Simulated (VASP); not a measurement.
# BPt2 (Fm-3m) in VASP: a series of runs, part 2 of 2

VASP 6.6.1. Earlier steps stand in the parts before.

## 3. Single point, r2SCAN

This run uses another cell than the first one, of 12.93 Å³/atom, 1.018 times its volume.

POSCAR reads:

```
BPt2
1.0
    0.0000000000      2.6866549478      2.6866549478
    2.6866549478      0.0000000000      2.6866549478
    2.6866549478      2.6866549478      0.0000000000
B Pt
1 2
Direct
    0.0000000000      0.0000000000      0.0000000000
    0.2500000000      0.2500000000      0.2500000000
    0.7500000000      0.7500000000      0.7500000000
```

INCAR.step1 reads:

```
  PREC = Accurate
  ENCUT = 520
  ISMEAR = 0
  SIGMA = 0.1
  LREAL = False
  LASPH = True
  NELM = 100
  NBANDS = 18
  GGA = PE
  ALGO = Normal
  EDIFF = 1E-4
  LWAVE = True
  LCHARG = False
```

INCAR.step2 reads:

```
  PREC = Accurate
  ENCUT = 520
  EDIFF = 1E-7
  ISMEAR = 0
  SIGMA = 0.1
  LREAL = False
  LASPH = True
  NELM = 100
  ALGO = Normal
  ISIF = 2
  LWAVE = False
  LCHARG = False
  METAGGA = R2SCAN
  LMIXTAU = True
  NBANDS = 18
  ISTART = 1
```

KPOINTS reads:

```
Automatic mesh
0
Gamma
  6 6 6
```

Potentials or basis: VASP PAW PBE potentials, release 64 (B, Pt).

Launch:

```bash
$ cat potpaw_PBE.64/B/POTCAR potpaw_PBE.64/Pt/POTCAR > POTCAR
$ cp INCAR.step1 INCAR
$ mpirun -np 1 vasp_std > vasp.out
$ cp INCAR.step2 INCAR
$ mpirun -np 1 vasp_std > vasp.out
```

OUTCAR:

```text
PREC = Accurate
   ENCUT = 520
   EDIFF = 1E-7
   ISMEAR = 0
   LREAL = False
   LASPH = True
   NELM = 100
   ISIF = 2
   METAGGA = R2SCAN
   ISTART = 1

 ion  position               nearest neighbor table
   1  0.000  0.000  0.000-   3 2.33   3 2.33   3 2.33   2 2.33   2 2.33   2 2.33   3 2.33   2 2.33

   2  0.250  0.250  0.250-   1 2.33   1 2.33   1 2.33   1 2.33   3 2.69   3 2.69   3 2.69   3 2.69
                             3 2.69   3 2.69
   3  0.750  0.750  0.750-   1 2.33   1 2.33   1 2.33   1 2.33   2 2.69   2 2.69   2 2.69   2 2.69
                             2 2.69   2 2.69

  LATTYP: Found a face centered cubic cell.
 ALAT       =     5.3733098956

  Lattice vectors:

 A1 = (   0.0000000000,   2.6866549478,   2.6866549478)
 A2 = (   2.6866549478,   0.0000000000,   2.6866549478)
 A3 = (   2.6866549478,   2.6866549478,   0.0000000000)

Analysis of symmetry for initial positions (statically):
=====================================================================
 Subroutine PRICEL returns:
 Original cell was already a primitive cell.

 Routine SETGRP: Setting up the symmetry group for a
 face centered cubic supercell.

 Subroutine GETGRP returns: Found 48 space group operations
 (whereof 48 operations were pure point group operations)
 out of a pool of 48 trial point group operations.

The static configuration has the point symmetry O_h .

Analysis of symmetry for dynamics (positions and initial velocities):
=====================================================================
 Subroutine PRICEL returns:
 Original cell was already a primitive cell.

 Routine SETGRP: Setting up the symmetry group for a
 face centered cubic supercell.

 Subroutine GETGRP returns: Found 48 space group operations
 (whereof 48 operations were pure point group operations)
[... 109 lines left out ...]
   EFERMI =   0.00;   METHOD = LEGACY
   ISMEAR =     0;   SIGMA  =   0.10  broadening in eV -4-tet -1-fermi 0-gaus
   EFERMI_NEDOS =   21; number of points for ismear=-14 and -15
   IALGO  =     38    algorithm
   IMIX   =      4    mixing-type and parameters
     AMIX     =   0.40;   BMIX     =  1.00
     AMIX_MAG =   1.60;   BMIX_MAG =  1.00
  volume/ion in A,a.u.               =      12.93        87.25
  Fermi-wavevector in a.u.,A,eV,Ry     =   1.375400  2.599128 25.738467  1.891724
  Thomas-Fermi vector in A             =   2.500739
   LORBIT       =      0    0 simple, 1 ext, 2 COOP (PROOUT), +10 PAW based schemes
   METAGGA = R2SCAN    functional components
   LHFCALC =     F    Hartree Fock is set to
   AEXX    =    0.0000 exact exchange contribution
   IVDW    =     0    specifies the selected vdW correction
   LEPSILON=     F    determine dielectric tensor
   LRPA    =     F    only Hartree local field effects (RPA)
 non-spin polarized calculation
 Gauss-broadening in eV      SIGMA  =   0.10
  energy-cutoff  :      520.00
  volume of cell :       38.79
 maximum number of plane-waves:      1056
   NGX = 15   NGY = 15   NGZ = 15

 number of electron      22.9999996 magnetization

 Free energy of the ion-electron system (eV)
  ---------------------------------------------------
  ext. energy  EPLUGINS =         0.00000000
  ---------------------------------------------------
  free energy    TOTEN  =      -111.06211537 eV

  energy without entropy =     -111.05268817  energy(sigma->0) =     -111.05740177

 E-fermi :   9.8035     XC(G=0): -13.9588

 val. band max:        9.7745887283   @ k =   0.1667   0.0000   0.0000
 cond. band min:      10.6226241594   @ k =   0.5000   0.5000   0.0000
 fundamental gap:      0.8480354311
 Fermi energy:         9.8035033721

 k-point     1 :       0.0000    0.0000    0.0000
  band No.  band energies     occupation
      1      -2.5285      2.00000
      2       2.5712      2.00000
      3       2.5712      2.00000
      4       2.5712      2.00000
      5       3.3326      2.00000
      6       3.3326      2.00000
[... 313 lines left out ...]
      5       4.5535      2.00000
      6       5.7147      2.00000
[... 10 lines left out ...]
     17      20.0078      0.00000
     18      21.4465      0.00000

------------------------ aborting loop because EDIFF is reached ----------------------------------------

  FORCE on cell =-STRESS in cart. coord.  units (eV):
  Direction    XX          YY          ZZ          XY          YZ          ZX
  --------------------------------------------------------------------------------------
  -------------------------------------------------------------------------------------
  Total        0.1046398      0.1046398      0.1046398      0.0000000     -0.0000000      0.0000000
  in kB        4.3225688      4.3225688      4.3225688      0.0000000     -0.0000000      0.0000000
  external PRESSURE =       4.3225688 kB  Pullay stress =       0.0000000 kB

 VOLUME and BASIS-vectors are now :
 -----------------------------------------------------------------------------
  energy-cutoff  :      520.00
  volume of cell :       38.79
      direct lattice vectors                 reciprocal lattice vectors
     0.000000000  2.686654948  2.686654948    -0.186105030  0.186105030  0.186105030
     2.686654948  0.000000000  2.686654948     0.186105030 -0.186105030  0.186105030
     2.686654948  2.686654948  0.000000000     0.186105030  0.186105030 -0.186105030

 POSITION                                       TOTAL-FORCE (eV/Angst)
 -----------------------------------------------------------------------------------
      0.00000      0.00000      0.00000        -0.000000      0.000000     -0.000000
      1.34333      1.34333      1.34333        -0.000000      0.000000      0.000000
      4.02998      4.02998      4.02998         0.000000     -0.000000     -0.000000
 -----------------------------------------------------------------------------------
    total drift:                                0.000000      0.000000     -0.000000

  FREE ENERGIE OF THE ION-ELECTRON SYSTEM (eV)
  ---------------------------------------------------
  free  energy   TOTEN  =      -111.0621153654 eV

  energy  without entropy=     -111.0526881701  energy(sigma->0) =     -111.05740177
```

OUTCAR.step1:

```text
PREC = Accurate
   ENCUT = 520
   ISMEAR = 0
   LREAL = False
   LASPH = True
[... 552 lines left out ...]
      0.00000      0.00000      0.00000        -0.000000     -0.000000     -0.000000
      1.34333      1.34333      1.34333        -0.000000     -0.000000     -0.000000
      4.02998      4.02998      4.02998         0.000000      0.000000      0.000000
 -----------------------------------------------------------------------------------
    total drift:                                0.000000      0.000000     -0.000000

  FREE ENERGIE OF THE ION-ELECTRON SYSTEM (eV)
  ---------------------------------------------------
  free  energy   TOTEN  =       -19.5084049577 eV

  energy  without entropy=      -19.4989681695  energy(sigma->0) =      -19.50368656
```

OSZICAR.step1:

```text
N       E                     dE             d eps       ncg     rms          rms(c)
DAV:   1     0.116137947765E+03    0.11614E+03   -0.11851E+04   576   0.121E+03
DAV:   2    -0.176840576606E+02   -0.13382E+03   -0.12916E+03   640   0.259E+02
DAV:   3    -0.211891627768E+02   -0.35051E+01   -0.34650E+01   668   0.400E+01
DAV:   4    -0.212123656921E+02   -0.23203E-01   -0.23196E-01   626   0.341E+00
DAV:   5    -0.212126088207E+02   -0.24313E-03   -0.24313E-03   664   0.383E-01    0.208E+01
DAV:   6    -0.195815878213E+02    0.16310E+01   -0.40439E+00   616   0.185E+01    0.897E+00
DAV:   7    -0.195348860949E+02    0.46702E-01   -0.19213E-01   584   0.334E+00    0.532E+00
DAV:   8    -0.195090349747E+02    0.25851E-01   -0.25878E-02   662   0.123E+00    0.193E-01
DAV:   9    -0.195084586589E+02    0.57632E-03   -0.85373E-04   608   0.220E-01    0.106E-01
DAV:  10    -0.195084049577E+02    0.53701E-04   -0.36532E-04   616   0.132E-01
   1 F= -.19508405E+02 E0= -.19503687E+02  d E =-.943679E-02
```

Wall time 75 s (1 thread of AMD EPYC 7R43 (Zen 3), shared host); peak memory 0.13 GiB.

Results:

```
Free energy : -111.0621 eV
Pressure    : 0.4 GPa
```

Levels at points of the mesh, in eV from the Fermi level:
```csv
k point,band 10,band 11,band 12,band 13,band 14,band 15
"(0.00, 0.00, 0.00)",0.96,0.96,3.48,5.61,5.61,5.61
"(0.50, 0.00, 0.00)",-3.11,-3.11,-2.16,5.17,5.17,6.06
"(0.50, 0.50, 0.00)",-0.71,-0.30,-0.30,0.82,1.78,7.28
```

Caveat: the PAW data sets were made with another functional, which shifts forces and pressure a little; spin-orbit coupling is left out, which moves the levels of the heavy elements.
